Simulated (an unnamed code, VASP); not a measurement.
# AlGaN2 in two plane-wave programs, part 2 of 3

Wanted: the spread between two codes on one cell, functional and k mesh. The cell is generated by rule, not measured, and may not be a known phase. The cell is taken from a series of runs on this material, whose earlier steps may have relaxed, scaled, displaced or heated it; both programs get it as it stands.

VASP 6.6.1 and the unnamed code.

So far: The starting structure; VASP: zone-centre phonons, PBEsol.

### 2. VASP: zone-centre phonons, PBEsol (continued)

Level of this step: PBEsol; plane waves and PAW (Ga_d, N, Al); invented cell (VASP).

OUTCAR, selected parts (step 2):

```text
ion  position               nearest neighbor table
   1  0.333  0.667  0.997-   6 1.93   6 1.93   6 1.93   3 1.96   8 3.14   8 3.14   8 3.14
   2  0.667  0.333  0.253-   3 1.93   3 1.93   3 1.93   4 1.96   7 3.12   7 3.12   7 3.12
   3  0.333  0.667  0.189-   2 1.93   2 1.93   2 1.93   1 1.96
   4  0.667  0.333  0.446-   7 1.91   7 1.91   7 1.91   2 1.96
   5  0.333  0.667  0.689-   7 1.90   8 1.91   8 1.91   8 1.91
   6  0.667  0.333  0.933-   8 1.90   1 1.93   1 1.93   1 1.93
   7  0.333  0.667  0.503-   5 1.90   4 1.91   4 1.91   4 1.91   8 3.08   8 3.08   8 3.08   2 3.12
                             2 3.12   2 3.12
   8  0.667  0.333  0.746-   6 1.90   5 1.91   5 1.91   5 1.91   7 3.08   7 3.08   7 3.08   1 3.14
                             1 3.14   1 3.14

  LATTYP: Found a hexagonal cell.
 ALAT       =     3.1473733855
 C/A-ratio  =     3.2356729918

 Subroutine GETGRP returns: Found  6 space group operations
 (whereof  6 operations were pure point group operations)

The static configuration has the point symmetry C_3v.

 Found     31 irreducible k-points:

   k-points           NKPTS =     31   k-points in BZ     NKDIM =     31   number of bands    NBANDS=     34

   dimension x,y,z NGX =    28 NGY =   28 NGZ =   84
   dimension x,y,z NGXF=    56 NGYF=   56 NGZF=  168

   ENCUT  =  600.0 eV  44.10 Ry    6.64 a.u.   6.29  6.29 20.34*2*pi/ulx,y,z

   NELECT =      52.0000    total number of electrons

 k-points in reciprocal lattice and weights: Automatic mesh
   0.00000000  0.00000000  0.00000000       0.004
   0.11111111 -0.00000000  0.00000000       0.025
   0.22222222 -0.00000000  0.00000000       0.025
   0.33333333  0.00000000  0.00000000       0.025
   0.44444444 -0.00000000  0.00000000       0.025
   0.11111111  0.11111111  0.00000000       0.025
   0.22222222  0.11111111  0.00000000       0.049
   0.33333333  0.11111111  0.00000000       0.049
   0.44444444  0.11111111  0.00000000       0.025
[...]
-0.22222222 -0.44444444  0.33333333       0.049
   0.33333333  0.33333333  0.33333333       0.016

 average (electrostatic) potential at core
       1 -62.5078       2 -62.6144       3 -61.4278       4 -61.0285       5 -60.7366
       6 -61.1295       7 -72.2191       8 -72.1450

  Total       -0.1587349     -0.1587349     -0.1273834      0.0000000      0.0000000      0.0000000
[...]
1 f  =   22.981363 THz   144.396162 2PiTHz  766.575755 cm-1    95.043238 meV
             X         Y         Z           dx          dy          dz
     -0.000000  1.817137 10.155134    -0.000000   -0.000000    0.053376
      1.573687  0.908568  2.578196    -0.000000    0.000000   -0.146559
     -0.000000  1.817137  1.928267    -0.000000   -0.000000    0.241845
      1.573687  0.908568  4.541085     0.000000   -0.000000    0.454826
     -0.000000  1.817137  7.015764     0.000000   -0.000000   -0.259581
      1.573687  0.908568  9.498358     0.000000    0.000000   -0.640579
     -0.000000  1.817137  5.117727    -0.000000    0.000000   -0.159023
      1.573687  0.908568  7.599959    -0.000000    0.000000    0.455307

   2 f  =   22.907606 THz   143.932734 2PiTHz  764.115491 cm-1    94.738204 meV
             X         Y         Z           dx          dy          dz
     -0.000000  1.817137 10.155134    -0.000000   -0.000000    0.161718
      1.573687  0.908568  2.578196    -0.000000    0.000000    0.071245
     -0.000000  1.817137  1.928267    -0.000000   -0.000000   -0.369015
      1.573687  0.908568  4.541085     0.000000   -0.000000    0.184023
     -0.000000  1.817137  7.015764     0.000000   -0.000000    0.721160
      1.573687  0.908568  9.498358     0.000000    0.000000   -0.292122
     -0.000000  1.817137  5.117727    -0.000000   -0.000000   -0.419924
      1.573687  0.908568  7.599959    -0.000000    0.000000   -0.130350

   3 f  =   20.703914 THz   130.086528 2PiTHz  690.608232 cm-1    85.624469 meV
             X         Y         Z           dx          dy          dz
     -0.000000  1.817137 10.155134    -0.000000   -0.000000   -0.063528
      1.573687  0.908568  2.578196     0.000000    0.000000    0.009691
     -0.000000  1.817137  1.928267     0.000000   -0.000000    0.572077
      1.573687  0.908568  4.541085    -0.000000    0.000000   -0.608419
     -0.000000  1.817137  7.015764     0.000000   -0.000000    0.369973
      1.573687  0.908568  9.498358     0.000000    0.000000   -0.387048
     -0.000000  1.817137  5.117727     0.000000   -0.000000    0.106817
      1.573687  0.908568  7.599959    -0.000000    0.000000    0.018166

   4 f  =   19.175243 THz   120.481604 2PiTHz  639.617252 cm-1    79.302397 meV
             X         Y         Z           dx          dy          dz
     -0.000000  1.817137 10.155134     0.002632   -0.007454   -0.000000
      1.573687  0.908568  2.578196     0.002400   -0.006797   -0.000000
     -0.000000  1.817137  1.928267     0.009273   -0.026259   -0.000000
      1.573687  0.908568  4.541085    -0.243878    0.690628    0.000000
     -0.000000  1.817137  7.015764    -0.119745    0.339100   -0.000000
      1.573687  0.908568  9.498358    -0.008148    0.023075   -0.000000
     -0.000000  1.817137  5.117727     0.175919   -0.498177    0.000000
      1.573687  0.908568  7.599959     0.077099   -0.218332   -0.000000

   5 f  =   19.175243 THz   120.481604 2PiTHz  639.617252 cm-1    79.302397 meV
             X         Y         Z           dx          dy          dz
     -0.000000  1.817137 10.155134    -0.007454   -0.002632    0.000000
      1.573687  0.908568  2.578196    -0.006797   -0.002400   -0.000000
     -0.000000  1.817137  1.928267    -0.026259   -0.009273   -0.000000
      1.573687  0.908568  4.541085     0.690628    0.243878   -0.000000
     -0.000000  1.817137  7.015764     0.339100    0.119745   -0.000000
      1.573687  0.908568  9.498358     0.023075    0.008148   -0.000000
     -0.000000  1.817137  5.117727    -0.498177   -0.175919    0.000000
      1.573687  0.908568  7.599959    -0.218332   -0.077099    0.000000

   6 f  =   18.879975 THz   118.626380 2PiTHz  629.768172 cm-1    78.081267 meV
             X         Y         Z           dx          dy          dz
     -0.000000  1.817137 10.155134     0.004212   -0.011928    0.000000
      1.573687  0.908568  2.578196     0.000154   -0.000437    0.000000
     -0.000000  1.817137  1.928267    -0.007510    0.021266    0.000000
      1.573687  0.908568  4.541085     0.123517   -0.349775   -0.000000
     -0.000000  1.817137  7.015764    -0.247319    0.700354   -0.000000
      1.573687  0.908568  9.498358    -0.014714    0.041666   -0.000000
     -0.000000  1.817137  5.117727    -0.072058    0.204054    0.000000
      1.573687  0.908568  7.599959     0.170208   -0.481992    0.000000

   7 f  =   18.879975 THz   118.626380 2PiTHz  629.768172 cm-1    78.081267 meV
             X         Y         Z           dx          dy          dz
     -0.000000  1.817137 10.155134    -0.011928   -0.004212    0.000000
      1.573687  0.908568  2.578196    -0.000437   -0.000154   -0.000000
     -0.000000  1.817137  1.928267     0.021266    0.007510   -0.000000
      1.573687  0.908568  4.541085    -0.349775   -0.123517    0.000000
     -0.000000  1.817137  7.015764     0.700354    0.247319   -0.000000
      1.573687  0.908568  9.498358     0.041666    0.014714    0.000000
     -0.000000  1.817137  5.117727     0.204054    0.072058   -0.000000
      1.573687  0.908568  7.599959    -0.481992   -0.170208   -0.000000

   8 f  =   17.005775 THz   106.850438 2PiTHz  567.251608 cm-1    70.330204 meV
             X         Y         Z           dx          dy          dz
     -0.000000  1.817137 10.155134     0.048270   -0.136689   -0.000000
      1.573687  0.908568  2.578196    -0.111369    0.315368   -0.000000
     -0.000000  1.817137  1.928267     0.274162   -0.776355    0.000000
      1.573687  0.908568  4.541085     0.006560   -0.018577    0.000000
     -0.000000  1.817137  7.015764     0.008800   -0.024920   -0.000000
      1.573687  0.908568  9.498358    -0.144227    0.408415    0.000000
     -0.000000  1.817137  5.117727    -0.006854    0.019408   -0.000000
      1.573687  0.908568  7.599959     0.003660   -0.010363   -0.000000

   9 f  =   17.005775 THz   106.850438 2PiTHz  567.251608 cm-1    70.330204 meV
             X         Y         Z           dx          dy          dz
     -0.000000  1.817137 10.155134    -0.136689   -0.048270   -0.000000
      1.573687  0.908568  2.578196     0.315368    0.111369   -0.000000
     -0.000000  1.817137  1.928267    -0.776355   -0.274162    0.000000
      1.573687  0.908568  4.541085    -0.018577   -0.006560    0.000000
     -0.000000  1.817137  7.015764    -0.024920   -0.008800    0.000000
      1.573687  0.908568  9.498358     0.408415    0.144227    0.000000
     -0.000000  1.817137  5.117727     0.019408    0.006854   -0.000000
      1.573687  0.908568  7.599959    -0.010363   -0.003660   -0.000000

  10 f  =   16.828072 THz   105.733894 2PiTHz  561.324056 cm-1    69.595282 meV
             X         Y         Z           dx          dy          dz
     -0.000000  1.817137 10.155134    -0.000000   -0.000000   -0.200808
      1.573687  0.908568  2.578196    -0.000000   -0.000000   -0.196076
     -0.000000  1.817137  1.928267     0.000000    0.000000    0.623256
      1.573687  0.908568  4.541085     0.000000    0.000000    0.404751
     -0.000000  1.817137  7.015764    -0.000000   -0.000000    0.208314
      1.573687  0.908568  9.498358     0.000000    0.000000    0.407712
     -0.000000  1.817137  5.117727    -0.000000   -0.000000   -0.343885
      1.573687  0.908568  7.599959    -0.000000   -0.000000   -0.202678

  11 f  =   16.766858 THz   105.349276 2PiTHz  559.282185 cm-1    69.342122 meV
             X         Y         Z           dx          dy          dz
     -0.000000  1.817137 10.155134     0.113277   -0.320773    0.000000
      1.573687  0.908568  2.578196     0.059163   -0.167535    0.000000
     -0.000000  1.817137  1.928267    -0.140049    0.396586   -0.000000
      1.573687  0.908568  4.541085    -0.003269    0.009256   -0.000000
    [... 145 further lines ...]
     -0.000000  1.817137  5.117727     0.324684    0.045076   -0.000000
      1.573687  0.908568  7.599959     0.324751    0.045085   -0.000000

 MACROSCOPIC STATIC DIELECTRIC TENSOR IONIC CONTRIBUTION
 ------------------------------------------------------
           3.963768    -0.000000     0.000000
          -0.000000     3.963768     0.000000
           0.000000     0.000000     5.089855
 ------------------------------------------------------

 ELASTIC MODULI CONTR FROM IONIC RELAXATION (kBar)
 Direction    XX          YY          ZZ          XY          YZ          ZX
 --------------------------------------------------------------------------------
 XX        -661.4610    299.1164    356.9293      0.0000     -3.7400      0.0000
 YY         299.1164   -661.4610    356.9293      0.0000      3.7400     -0.0000
 ZZ         356.9293    356.9293   -717.4905     -0.0000     -0.0000      0.0000
 XY           0.0000      0.0000     -0.0000   -480.2887     -0.0000     -3.4752
 YZ          -3.7400      3.7400     -0.0000     -0.0000   -150.4938      0.0000
 ZX           0.0000     -0.0000      0.0000     -3.4752      0.0000   -162.7438
 --------------------------------------------------------------------------------

 PIEZOELECTRIC TENSOR IONIC CONTR  for field in x, y, z        (C/m^2)
          XX          YY          ZZ          XY          YZ          ZX
  --------------------------------------------------------------------------------
  x     0.00000    -0.00000     0.00000    -0.00433     0.00000    -0.73396
  y    -0.00433     0.00433     0.00000    -0.00000    -0.71353     0.00000
  z    -0.88869    -0.88869     1.79391     0.00000     0.00000    -0.00000
```

(Continued in part 3 of 3.)

[Lines on the potential files, build, host, timing and source positions are cut from VASP's logs without a mark.]

[Logs are printed without paths, hosts, clocks, repeated set-up lines and the standing remarks that a program may print on its own settings, such as how far it seeks lower states.]

[Hosts, paths, dates, database ids (printed as entryN), source tags and the programs' standing remarks are cut or masked in the printed files.]

[VASP runs that did not converge can be left out without a line of their own.]
